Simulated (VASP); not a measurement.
Wanted: the native input for a VASP 6.6.1 run.

```
Task                   : single point
Functional             : PBE
Potentials or basis    : VASP PAW PBE potentials, release 64 (Zn, Ag)
Cutoff                 : 520 eV
k mesh                 : 5 × 5 × 1
Occupations            : fermi-dirac, width 0.1 eV
Spin                   : no spin polarisation
Dipole correction      : no
Further INCAR settings : ALGO = Normal; EDIFF = 1e-07; NBANDS = 44
```

The structure of ZnAg lies in POSCAR:

```
ZnAg
1.0
   -3.0165140000      0.0000000000      0.0000000000
   -0.0184300000      3.0949690000      0.0000000000
    0.0000000000      0.0000000000    -19.6516030000
Zn Ag
3 3
Direct
    0.3436373114      0.4808594206      0.9523305045
    0.5087241465      0.3425116697      0.8075181450
    0.5166910269      0.2814044341      0.6690159576
    0.0208320611      0.9273899028      0.8811201814
    0.0184272210      0.8560515469      0.7292654447
    0.9597371365      0.7998096265      0.5756745137
```

The cell was built by a generator and needn't be a form met in nature.

The input as run:

INCAR

```
SYSTEM = ZnAg
  ALGO = Normal
  EDIFF = 1E-7
  ENCUT = 520
  GGA = PE
  ISIF = 2
  ISMEAR = -1
  LASPH = .TRUE.
  LCHARG = .FALSE.
  LREAL = .FALSE.
  LWAVE = .FALSE.
  NBANDS = 44
  NELM = 100
  PREC = Accurate
  SIGMA = 0.1
```

KPOINTS

```
k-points
0
G
  5 5 1
  0 0 0
```

Potentials or basis: VASP PAW PBE potentials, release 64 (Zn, Ag).

Launch:

```bash
$ cat potpaw_PBE.64/Zn/POTCAR potpaw_PBE.64/Ag/POTCAR > POTCAR
$ mpirun -np 1 vasp_std > vasp.out
```

Results of the run:

- Largest force: 4.023 eV/Å
- Band gap on the k mesh: none (metal or under the smearing width)

Caveat: the k mesh is coarse (spacing up to 0.42 Å⁻¹), so the values aren't converged.

It took 2.2 min on 1 thread of Intel(R) Xeon(R) Platinum 8259CL CPU @ 2.50GHz (Skylake/Cascade Lake) (shared host), peak memory 0.31 GiB.
